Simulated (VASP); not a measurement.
# MoSeS in VASP: single point with PBEsol+D3(BJ)

Aim: the single point of MoSeS with PBEsol+D3(BJ).

Everything below comes from runs of VASP 6.6.1. Logs are shortened: lines on timing, memory, paths and dates and some standing lists are left out, and cuts for length are marked.

## Step 1: The slab as given

The cell holds a slab with vacuum, 3 atoms: a = 3.150 Å, b = 3.150 Å, c = 24.540 Å, α = 90.00°, β = 90.00°, γ = 120.00°.

The cell was built by a generator and needn't be a form met in nature.

## Step 2: Single point, PBEsol+D3(BJ)

File INCAR:

```
PREC = Accurate
ENCUT = 520
EDIFF = 1E-7
ISMEAR = 0
SIGMA = 0.04
LREAL = F
LASPH = T
NELM = 100
ALGO = Normal
ISIF = 2
LWAVE = F
LCHARG = F
LDIPOL = T
IDIPOL = 3
DIPOL = 0.5 0.5 0.618
GGA = PS
IVDW = 12
NBANDS = 20
```

File KPOINTS:

```
Automatic mesh
0
Gamma
  12 12 1
```

File POSCAR:

```
MoSeS
1.0
    3.1496203250      0.0000000000      0.0000000000
   -1.5748101625      2.7276512137      0.0000000000
    0.0000000000      0.0000000000     24.5400000000
S Mo Se
1 1 1
Direct
    0.3333333333      0.6666666667      0.5528631075
    0.0000000000      0.0000000000      0.6154077183
    0.3333333333      0.6666666667      0.6852461762
```

Potentials or basis: VASP PAW PBE potentials, release 64 (S, Mo_sv, Se).

Launch:

```
$ cat potpaw_PBE.64/S/POTCAR potpaw_PBE.64/Mo_sv/POTCAR potpaw_PBE.64/Se/POTCAR > POTCAR
$ mpirun -np 1 vasp_std > vasp.out
```

OUTCAR:

```text
PREC = Accurate
   ENCUT = 520
   EDIFF = 1E-7
   ISMEAR = 0
   LREAL = F
   LASPH = T
   NELM = 100
   ISIF = 2
   GGA = PS
   IVDW = 12
 IVDW          = 12

 ion  position               nearest neighbor table
   1  0.333  0.667  0.553-   2 2.38   2 2.38   2 2.38
   2  0.000  0.000  0.615-   1 2.38   1 2.38   1 2.38   3 2.50   3 2.50   3 2.50
   3  0.333  0.667  0.685-   2 2.50   2 2.50   2 2.50

  LATTYP: Found a hexagonal cell.
 ALAT       =     3.1496203250
 C/A-ratio  =     7.7914153034

  Lattice vectors:

 A1 = (   3.1496203250,   0.0000000000,   0.0000000000)
 A2 = (  -1.5748101625,   2.7276512137,   0.0000000000)
 A3 = (   0.0000000000,   0.0000000000,  24.5400000000)

Analysis of symmetry for initial positions (statically):
=====================================================================
 Subroutine PRICEL returns:
 Original cell was already a primitive cell.

 Routine SETGRP: Setting up the symmetry group for a
 hexagonal supercell.

 Subroutine GETGRP returns: Found  6 space group operations
 (whereof  6 operations were pure point group operations)
 out of a pool of 24 trial point group operations.

The static configuration has the point symmetry C_3v.

Analysis of symmetry for dynamics (positions and initial velocities):
=====================================================================
 Subroutine PRICEL returns:
 Original cell was already a primitive cell.

 Routine SETGRP: Setting up the symmetry group for a
 hexagonal supercell.

 Subroutine GETGRP returns: Found  6 space group operations
 (whereof  6 operations were pure point group operations)
 out of a pool of 24 trial point group operations.

The dynamic configuration has the point symmetry C_3v.

 Subroutine INISYM returns: Found  6 space group operations
 (whereof  6 operations are pure point group operations),
 and found     1 'primitive' translations

----------------------------------------------------------------------------------------

                                     Primitive cell

  volume of cell :     210.8248

  direct lattice vectors                    reciprocal lattice vectors
     3.149620325  0.000000000  0.000000000     0.317498586  0.183307894  0.000000000
    -1.574810162  2.727651214  0.000000000     0.000000000  0.366615788  0.000000000
     0.000000000  0.000000000 24.540000000     0.000000000  0.000000000  0.040749796

  length of vectors
     3.149620325  3.149620325 24.540000000     0.366615788  0.366615788  0.040749796

  position of ions in fractional coordinates (direct lattice)
     0.333333333  0.666666667  0.552863108
     0.000000000  0.000000000  0.615407718
     0.333333333  0.666666667  0.685246176

  ion indices of the primitive-cell ions
   primitive index   ion index
                 1           1
                 2           2
                 3           3

----------------------------------------------------------------------------------------

 KPOINTS: Automatic mesh

Automatic generation of k-mesh.
 Grid dimensions read from file:
 generate k-points for:   12   12    1

 Generating k-lattice:

  Cartesian coordinates                     Fractional coordinates (reciprocal lattice)
     0.026458216  0.015275658  0.000000000     0.083333333 -0.000000000  0.000000000
     0.000000000  0.030551316  0.000000000     0.000000000  0.083333333  0.000000000
     0.000000000  0.000000000  0.040749796     0.000000000  0.000000000  1.000000000

  Length of vectors
     0.030551316  0.030551316  0.040749796

  Shift w.r.t. Gamma in fractional coordinates (k-lattice)
     0.000000000  0.000000000  0.000000000

 Subroutine IBZKPT returns following result:
 ===========================================

 Found     19 irreducible k-points:

 Following reciprocal coordinates:
            Coordinates               Weight
  0.000000  0.000000  0.000000      1.000000
  0.083333  0.000000  0.000000      6.000000
  0.166667  0.000000  0.000000      6.000000
  0.250000  0.000000  0.000000      6.000000
  0.333333  0.000000  0.000000      6.000000
  0.416667  0.000000  0.000000      6.000000
[... 11 lines left out ...]
  0.333333  0.250000  0.000000     12.000000
  0.333333  0.333333  0.000000      2.000000
   k-points           NKPTS =     19   k-points in BZ     NKDIM =     19   number of bands    NBANDS=     20
   number of dos      NEDOS =    301   number of ions     NIONS =      3
   total plane-waves  NPLWV = 110592
   dimension x,y,z NGX =    24 NGY =   24 NGZ =  192
   dimension x,y,z NGXF=    48 NGYF=   48 NGZF=  384
   ions per type =               1   1   1
   NGX,Y,Z   is equivalent  to a cutoff of  12.67, 12.67, 13.01 a.u.
   NGXF,Y,Z  is equivalent  to a cutoff of  25.34, 25.34, 26.01 a.u.
 SYSTEM =  unknown system
   PREC   = accura    normal or accurate (medium, high low for compatibility)
   ISTART =      0    job   : 0-new  1-cont  2-samecut
   ICHARG =      2    charge: 1-file 2-atom 10-const
   ISPIN  =      1    spin polarized calculation?
   LNONCOLLINEAR =      F non collinear calculations
   LSORBIT =      F    spin-orbit coupling
   LASPH  =      T    aspherical Exc in radial PAW
   ENCUT  =  520.0 eV  38.22 Ry    6.18 a.u.   5.86  5.86 45.63*2*pi/ulx,y,z
   NELM   =    100;   NELMIN=  2; NELMDL= -5     # of ELM steps
   EDIFF  = 0.1E-06   stopping-criterion for ELM
   LREAL  =      F    real-space projection
   EDIFFG = 0.1E-05   stopping-criterion for IOM
   NSW    =      0    number of steps for IOM
   IBRION =     -1    ionic relax: 0-MD 1-quasi-New 2-CG
   NFREE  =      0    steps in history (QN), initial steepest desc. (CG)
   ISIF   =      2    stress and relaxation
   ISYM   =      2    0-nonsym 1-usesym 2-fastsym
   POTIM  = 0.5000    time-step for ionic-motion
   TEBEG  =    0.0;   TEEND  =   0.0 temperature during run
   PSTRESS=    0.0 pullay stress
   NELECT =      26.0000    total number of electrons
   NUPDOWN=      -1.0000    fix difference up-down
   EMIN   =  10.00;   EMAX   =-10.00  energy-range for DOS
   EFERMI =   0.00;   METHOD = LEGACY
   ISMEAR =     0;   SIGMA  =   0.04  broadening in eV -4-tet -1-fermi 0-gaus
   EFERMI_NEDOS =   21; number of points for ismear=-14 and -15
   IALGO  =     38    algorithm
   IMIX   =      4    mixing-type and parameters
     AMIX     =   0.40;   BMIX     =  1.00
     AMIX_MAG =   1.60;   BMIX_MAG =  1.00
  volume/ion in A,a.u.               =      70.27       474.24
  Fermi-wavevector in a.u.,A,eV,Ry     =   0.814877  1.539894  9.034603  0.664025
  Thomas-Fermi vector in A             =   1.924863
   LORBIT       =      0    0 simple, 1 ext, 2 COOP (PROOUT), +10 PAW based schemes
   GGA     = PS    functional components
   LHFCALC =     F    Hartree Fock is set to
   AEXX    =    0.0000 exact exchange contribution
   IVDW    =    12    specifies the selected vdW correction
   LEPSILON=     F    determine dielectric tensor
   LRPA    =     F    only Hartree local field effects (RPA)
 non-spin polarized calculation
 Gauss-broadening in eV      SIGMA  =   0.04
  energy-cutoff  :      520.00
  volume of cell :      210.82
 maximum number of plane-waves:      5700
 NGX is ok and might be reduce to    24
   NGX = 11   NGY = 11   NGZ = 91

 dipolmoment           0.000000      0.000000      0.000019 electrons x Angstroem

 number of electron      26.0000001 magnetization

 dipolmoment           0.000000      0.000000     -0.034194 electrons x Angstroem

 Free energy of the ion-electron system (eV)
  ---------------------------------------------------
  ext. energy  EPLUGINS =         0.00000000
  ---------------------------------------------------
  free energy    TOTEN  =       -22.45454218 eV

  energy without entropy =      -22.45454218  energy(sigma->0) =      -22.45454218

 E-fermi :  -2.1974     XC(G=0):  -3.2782

 val. band max:       -2.3916128417   @ k =   0.3333   0.3333   0.0000
 cond. band min:      -0.7057945517   @ k =   0.1667   0.1667   0.0000
 fundamental gap:      1.6858182900
 Fermi energy:        -2.1974159069

 k-point     1 :       0.0000    0.0000    0.0000
  band No.  band energies     occupation
      1     -63.0070      2.00000
      2     -37.2626      2.00000
      3     -36.9533      2.00000
      4     -36.9533      2.00000
      5     -16.9519      2.00000
      6     -15.5702      2.00000
[... 12 lines left out ...]
     19       3.2319      0.00000
     20       3.2786      0.00000

 k-point     2 :       0.0833    0.0000    0.0000
  band No.  band energies     occupation
      1     -63.0040      2.00000
      2     -37.2567      2.00000
      3     -36.9823      2.00000
      4     -36.9599      2.00000
      5     -16.8402      2.00000
      6     -15.5133      2.00000
[... 12 lines left out ...]
     19       3.3806      0.00000
     20       3.4442      0.00000

 k-point     3 :       0.1667    0.0000    0.0000
  band No.  band energies     occupation
      1     -62.9960      2.00000
      2     -37.2406      2.00000
      3     -37.0607      2.00000
      4     -36.9777      2.00000
      5     -16.5197      2.00000
      6     -15.3510      2.00000
[... 12 lines left out ...]
     19       3.7930      0.00000
     20       3.8665      0.00000

 k-point     4 :       0.2500    0.0000    0.0000
  band No.  band energies     occupation
      1     -62.9850      2.00000
      2     -37.2185      2.00000
      3     -37.1663      2.00000
      4     -37.0019      2.00000
      5     -16.0363      2.00000
      6     -15.1100      2.00000
[... 314 lines left out ...]
 k-point    18 :       0.3333    0.2500    0.0000
  band No.  band energies     occupation
      1     -62.9590      2.00000
      2     -37.3005      2.00000
      3     -37.1723      2.00000
      4     -37.1659      2.00000
      5     -14.5946      2.00000
      6     -14.3464      2.00000
[... 12 lines left out ...]
     19       5.6465      0.00000
     20       6.7123      0.00000

 k-point    19 :       0.3333    0.3333    0.0000
  band No.  band energies     occupation
      1     -62.9575      2.00000
      2     -37.2685      2.00000
      3     -37.2218      2.00000
      4     -37.1630      2.00000
      5     -14.5067      2.00000
      6     -14.2810      2.00000
[... 12 lines left out ...]
     19       4.7832      0.00000
     20       7.0838      0.00000

------------------------ aborting loop because EDIFF is reached ----------------------------------------

 vacuum level on the upper side and lower side of the slab       (xc-potential included)        -0.363         0.344

 Edisp (eV)   -0.82441

 E8    (eV) :    -0.5521

  FORCE on cell =-STRESS in cart. coord.  units (eV):
  Direction    XX          YY          ZZ          XY          YZ          ZX
  --------------------------------------------------------------------------------------
  -------------------------------------------------------------------------------------
  Total       0.86180     0.86180     0.24921     0.00000     0.00000     0.00000
  in kB       6.54931     6.54931     1.89388     0.00000     0.00000     0.00000
  external pressure =        5.00 kB  Pullay stress =        0.00 kB

 VOLUME and BASIS-vectors are now :
 -----------------------------------------------------------------------------
  energy-cutoff  :      520.00
  volume of cell :      210.82
      direct lattice vectors                 reciprocal lattice vectors
     3.149620325  0.000000000  0.000000000     0.317498586  0.183307894  0.000000000
    -1.574810162  2.727651214  0.000000000     0.000000000  0.366615788  0.000000000
     0.000000000  0.000000000 24.540000000     0.000000000  0.000000000  0.040749796

 POSITION                                       TOTAL-FORCE (eV/Angst)
 -----------------------------------------------------------------------------------
     -0.00000      1.81843     13.56726        -0.000000      0.000000     -0.101727
      0.00000      0.00000     15.10211        -0.000000     -0.000000      0.036676
     -0.00000      1.81843     16.81594         0.000000     -0.000000      0.065051
 -----------------------------------------------------------------------------------
    total drift:                                0.000000     -0.000000      0.000116

  FREE ENERGIE OF THE ION-ELECTRON SYSTEM (eV)
  ---------------------------------------------------
  free  energy   TOTEN  =       -23.2789568720 eV

  energy  without entropy=      -23.2789568720  energy(sigma->0) =      -23.27895687

 vacuum level on the upper side and lower side of the slab         2.809         3.530
```

Wall time 70 s (1 thread of Intel Xeon 6975P-C (Granite Rapids), shared host); peak memory 0.37 GiB.

What came out:

```yaml
Free_energy: -23.2790 eV
Largest_force: 0.102 eV/Å
Band_gap_on_the_k_mesh: 1.69 eV, indirect (least direct gap 1.90 eV)
Dispersion_energy_per_atom: -0.275 eV
```

Forces in eV/Å, atoms in the order of the input:
```
S    0.000  0.000 -0.102
Mo   0.000  0.000  0.037
Se   0.000  0.000  0.065
```

Levels at points of the mesh, in eV from the valence-band top:
```
           k point  band 10  band 11  band 12  band 13  band 14  band 15  band 16  band 17
(0.00, 0.00, 0.00)    -2.20    -1.04    -1.04    -0.26     3.09     3.09     3.47     3.47
(0.50, 0.00, 0.00)    -2.99    -2.08    -0.69    -0.52     2.43     2.76     3.85     4.46
```

Caveat: the PAW data sets were made with another functional, which shifts forces and pressure a little.
